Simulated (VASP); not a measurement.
These are PBE GGA, VASP's PBE PAW potentials (set 64) (plane waves; VASP 6.6.1) values and carry that method's errors.

Input for VASP

**INCAR**
```
ISMEAR  =  0
ISYM  =  0
NELMIN  =  4
NELECT  =  251.0
ENCUT  =  400   # plane-wave cut-off (eV)
MAGMOM  =  63*0.0476
PREC  =  Normal
NELM  =  100
GGA  =  PE
LMAXMIX  =  4   # l cut-off of mixed one-centre charges
LREAL  =  Auto   # projection in real space or not
LCHARG  =  .FALSE.
LHYPERFINE  =  .TRUE.
NUPDOWN  =  3
LWAVE  =  .TRUE.
LASPH  =  .TRUE.
ALGO  =  Fast   # Davidson, then RMM-DIIS
LORBIT  =  11
SIGMA  =  0.05
SYSTEM  =  C31GeSi31
ISPIN  =  2
EDIFF  =  1E-6
```

File KPOINTS:
```
Automatic
0
G
  1 1 1
0 0 0
```

### POSCAR
```
C31GeSi31
1.0
  8.7583314357   0.0000000000   0.0000000000
  0.0000000000   8.7583314357   0.0000000000
  0.0000000000   0.0000000000   8.7583314357
Si C Ge
31 31 1
Cart
  4.3693479217   8.7441516489   8.7460497379
  6.5635213488   2.1938008188   8.7417752342
  6.5632682313   8.7401396780   2.1949551362
  0.0081200698   8.7492410838   8.7499434188
  2.1747688936   2.1758940739   8.7429896128
  4.3834452943   4.3732425608   8.7353433337
  6.5802428866   6.5828357652   8.7432320732
  2.1747344857   8.7424519791   2.1774378296
  4.2875382229   2.1095452806   2.1103981328
  6.6477192659   4.4687931436   2.1109533147
  4.3839118752   8.7344029665   4.3745773086
  6.6478003628   2.1087709347   4.4705229815
  6.5808488458   8.7422664146   6.5837598997
  0.0119734921   4.3863429375   8.7462161926
  2.1838195440   6.5723417690   8.7446108982
  0.0170235233   2.1934786252   2.1945917373
  2.1610309892   4.3767620069   2.1774128684
  4.3797689777   6.5947211914   2.1774585413
  0.0121295183   8.7437871429   4.3878382483
  2.1609547304   2.1759994532   4.3785741346
  6.5808922880   6.5950972462   4.3786282891
  2.1840096769   8.7428926528   6.5737263000
  4.3799810660   2.1754527626   6.5969988341
  6.5812823551   4.3769348316   6.5969322462
  0.0143708349   6.5823496699   2.1772629187
  0.0226676206   4.3728280246   4.3743133815
  2.1824051909   6.5742330579   4.3819354701
  0.0144656867   2.1757427527   6.5831842251
  2.1823105107   4.3796132554   6.5765608692
  4.3762138125   6.5747428944   6.5763273931
  0.0141789022   6.5721213034   6.5739535542
  5.4820216332   1.1005095216   1.1031022811
  7.6549768875   3.2731301104   1.1034042368
  7.6547887909   1.1004067557   3.2755588614
  1.0901754131   1.0933170476   1.0955154965
  3.2828686025   3.2929879637   1.0918187038
  5.4627779745   5.4731814429   1.0921385405
  7.6619948325   7.6664241992   1.0955898013
  3.2833128399   1.0908113853   3.2948389127
  7.6658625493   5.4734756598   3.2953745267
  5.4632876411   1.0903900079   5.4748571499
  7.6656888795   3.2931130090   5.4746095458
  7.6622285880   1.0935112224   7.6679021642
  1.0892735896   5.4755693109   1.0854631163
  3.2798762380   7.6657177583   1.0854883578
  1.0961818365   3.2811488804   3.2844383495
  3.2543354511   5.5002686726   3.2254664886
  5.4730792709   7.6584212677   3.2847725858
  1.0892902821   1.0823376059   5.4773388459
  3.2548362201   3.2224977847   5.5036736500
  5.5321629318   5.5009134032   5.5033998663
  7.6724323349   7.6655759434   5.4781442367
  3.2799910641   1.0825800497   7.6683331818
  5.4734548903   3.2818601586   7.6614165286
  7.6722016685   5.4760845723   7.6683799846
  1.0921773329   7.6641431163   3.2837748165
  1.0988248163   5.4690312778   5.4721791946
  3.2859443717   7.6568896116   5.4720349712
  1.0913945421   3.2812577474   7.6659492060
  3.2855214336   5.4700768798   7.6593049676
  5.4735958548   7.6646749345   7.6662137742
  1.0951694986   7.6600034533   7.6625401332
  4.4025980915   4.3528911159   4.3559141705
```

POTCAR, in this order: Si C Ge (PBE.64 set). Program: vasp_gam. Read from the step before: WAVECAR.

What VASP printed:

OSZICAR:
```
       N       E                     dE             d eps       ncg     rms          rms(c)
DAV:   1    -0.471656343889E+03   -0.47166E+03   -0.85320E-06   720   0.809E-03    0.246E-03
RMM:   2    -0.471656343653E+03    0.23601E-06   -0.19862E-06   402   0.345E-03    0.130E-03
RMM:   3    -0.471656343656E+03   -0.35652E-08   -0.73372E-07   464   0.173E-03    0.768E-04
RMM:   4    -0.471656343661E+03   -0.45620E-08   -0.14333E-07   390   0.833E-04
   1 F= -.47165634E+03 E0= -.47163745E+03  d E =-.377838E-01  mag=     3.0000
```

File OUTCAR:
```
------------------------ aborting loop because EDIFF is reached ----------------------------------------
  FORCE on cell =-STRESS in cart. coord.  units (eV):
  Direction    XX          YY          ZZ          XY          YZ          ZX
  --------------------------------------------------------------------------------------
  Total      -14.0586222    -14.1323740    -14.0957270      1.3029404     -1.1184033      1.7523679
  in kB      -33.5265770    -33.7024582    -33.6150634      3.1072129     -2.6671344      4.1789940
  external PRESSURE =     -33.6146995 kB  Pullay stress =       0.0000000 kB
  volume of cell :      671.84
      direct lattice vectors                 reciprocal lattice vectors
     8.758331436  0.000000000  0.000000000     0.114176999  0.000000000  0.000000000
     0.000000000  8.758331436  0.000000000     0.000000000  0.114176999  0.000000000
     0.000000000  0.000000000  8.758331436     0.000000000  0.000000000  0.114176999
 POSITION                                       TOTAL-FORCE (eV/Angst)
 -----------------------------------------------------------------------------------
      4.36935      8.74415      8.74605         0.013779     -0.002829     -0.005410
      6.56352      2.19380      8.74178         0.003002     -0.008271     -0.007835
      6.56327      8.74014      2.19496        -0.000360     -0.011187     -0.001822
      0.00812      8.74924      8.74994        -0.006647      0.000027      0.008662
      2.17477      2.17589      8.74299        -0.008936      0.000647      0.006230
      4.38345      4.37324      8.73534         0.015825     -0.000447     -0.000720
      6.58024      6.58284      8.74323         0.000251      0.000109      0.009028
      2.17473      8.74245      2.17744        -0.002423     -0.005044      0.007859
      4.28754      2.10955      2.11040         0.008193     -0.008869      0.002991
      6.64772      4.46879      2.11095        -0.006105      0.001469     -0.007438
      4.38391      8.73440      4.37458         0.003046     -0.007850     -0.007651
      6.64780      2.10877      4.47052        -0.004817     -0.003610     -0.009052
      6.58085      8.74227      6.58376        -0.009707     -0.002870      0.002648
      0.01197      4.38634      8.74622         0.003144     -0.004439     -0.010099
      2.18382      6.57234      8.74461         0.002150      0.004094     -0.005669
      0.01702      2.19348      2.19459        -0.002246     -0.010710     -0.002081
      2.16103      4.37676      2.17741         0.004507     -0.001531      0.000818
      4.37977      6.59472      2.17746         0.008132      0.004025      0.004241
      0.01213      8.74379      4.38784         0.005343     -0.003334     -0.003110
      2.16095      2.17600      4.37857         0.013671     -0.003679     -0.002770
      6.58089      6.59510      4.37863        -0.006342      0.001411     -0.007287
      2.18401      8.74289      6.57373         0.001334     -0.011191      0.002169
      4.37998      2.17545      6.59700         0.007346      0.005324     -0.004699
      6.58128      4.37693      6.59693        -0.010395      0.002715     -0.003777
      0.01437      6.58235      2.17726         0.003190      0.009388      0.006144
      0.02267      4.37283      4.37431         0.004103      0.002016     -0.007298
      2.18241      6.57423      4.38194         0.000386     -0.002027     -0.013490
      0.01447      2.17574      6.58318         0.002331     -0.000473      0.003672
      2.18231      4.37961      6.57656        -0.002292     -0.008215     -0.006946
      4.37621      6.57474      6.57633         0.010127     -0.001782     -0.007141
      0.01418      6.57212      6.57395        -0.000278      0.002173      0.000693
      5.48202      1.10051      1.10310         0.005089      0.009970      0.001385
      7.65498      3.27313      1.10340         0.000191     -0.001109     -0.003775
      7.65479      1.10041      3.27556         0.001216      0.007227     -0.007052
      1.09018      1.09332      1.09552        -0.006107      0.000995     -0.006519
      3.28287      3.29299      1.09182        -0.011229      0.007147      0.004598
      5.46278      5.47318      1.09214         0.001292     -0.000739     -0.001871
      7.66199      7.66642      1.09559         0.002487     -0.000335     -0.002926
      3.28331      1.09081      3.29484        -0.007746     -0.001561      0.003625
      7.66586      5.47348      3.29537         0.002693     -0.001556      0.000781
      5.46329      1.09039      5.47486        -0.000922     -0.003603      0.006373
      7.66569      3.29311      5.47461        -0.000292      0.002975      0.012843
      7.66223      1.09351      7.66790         0.001858      0.002125      0.007794
      1.08927      5.47557      1.08546        -0.003700     -0.000279     -0.002568
      3.27988      7.66572      1.08549        -0.007524      0.004560      0.002537
      1.09618      3.28115      3.28444         0.002384      0.010910      0.003257
      3.25434      5.50027      3.22547         0.003445     -0.000529      0.008398
      5.47308      7.65842      3.28477         0.001087      0.004346     -0.004033
      1.08929      1.08234      5.47734        -0.006693      0.006933      0.012480
      3.25484      3.22250      5.50367        -0.007454      0.006842     -0.001948
      5.53216      5.50091      5.50340        -0.000865     -0.005989      0.004217
      7.67243      7.66558      5.47814         0.003419      0.006719      0.004230
      3.27999      1.08258      7.66833        -0.008802      0.003757      0.002795
      5.47345      3.28186      7.66142        -0.005884     -0.001747      0.000371
      7.67220      5.47608      7.66838         0.009261     -0.004882      0.004228
      1.09218      7.66414      3.28377        -0.000748     -0.004289      0.000070
      1.09882      5.46903      5.47218         0.001490      0.004235      0.003293
      3.28594      7.65689      5.47203        -0.005578     -0.000463      0.002865
      1.09139      3.28126      7.66595         0.001237      0.007785      0.003519
      3.28552      5.47008      7.65930        -0.004668     -0.004992     -0.000652
      5.47360      7.66467      7.66621         0.001121     -0.000295     -0.002162
      1.09517      7.66000      7.66254        -0.008825      0.011310      0.008263
      4.40260      4.35289      4.35591        -0.000546     -0.000510     -0.005274
 -----------------------------------------------------------------------------------
    total drift:                               -0.039929     -0.030834      0.023690
  FREE ENERGIE OF THE ION-ELECTRON SYSTEM (eV)
  ---------------------------------------------------
  free  energy   TOTEN  =      -471.6563436609 eV

  energy  without entropy=     -471.6185598246  energy(sigma->0) =     -471.63745174

 total charge

# of ion       s       p       d       tot
------------------------------------------
    1        0.696   0.954   0.000   1.650
    2        0.695   0.957   0.000   1.652
    3        0.695   0.957   0.000   1.652
    4        0.693   0.957   0.000   1.650
    5        0.696   0.951   0.000   1.647
    6        0.695   0.958   0.000   1.652
    7        0.696   0.951   0.000   1.647
    8        0.696   0.951   0.000   1.647
    9        0.731   0.905   0.000   1.636
   10        0.731   0.904   0.000   1.635
   11        0.695   0.957   0.000   1.652
   12        0.731   0.905   0.000   1.636
   13        0.696   0.951   0.000   1.647
   14        0.696   0.954   0.000   1.650
   15        0.694   0.957   0.000   1.651
   16        0.695   0.958   0.000   1.653
   17        0.696   0.963   0.000   1.659
   18        0.696   0.964   0.000   1.660
   19        0.696   0.954   0.000   1.650
   20        0.696   0.964   0.000   1.660
   21        0.696   0.964   0.000   1.660
...
```
(Selected blocks of OUTCAR.)

At this cut-off the stress carries a Pulay error, which pulls relaxed volumes low. The cell is charged, with a uniform compensating background.  The supercell is sampled at Γ alone, which is coarse: total energies, pressure and levels can be off, energies of defects by several tenths of an eV.

The cell is a supercell with a defect, built from SiC (zinc blende): Ge_Si-vac_C (Ge on a Si site beside a carbon vacancy), charge +1. The total moment is held at 3 μB by NUPDOWN, a high-spin state that needn't be the ground state: the low-spin doublet isn't compared here. The spin is spread over the whole cell, with only about 0.01 μB on each silicon atom beside the vacancy, so this isn't a local high-spin state of the defect.
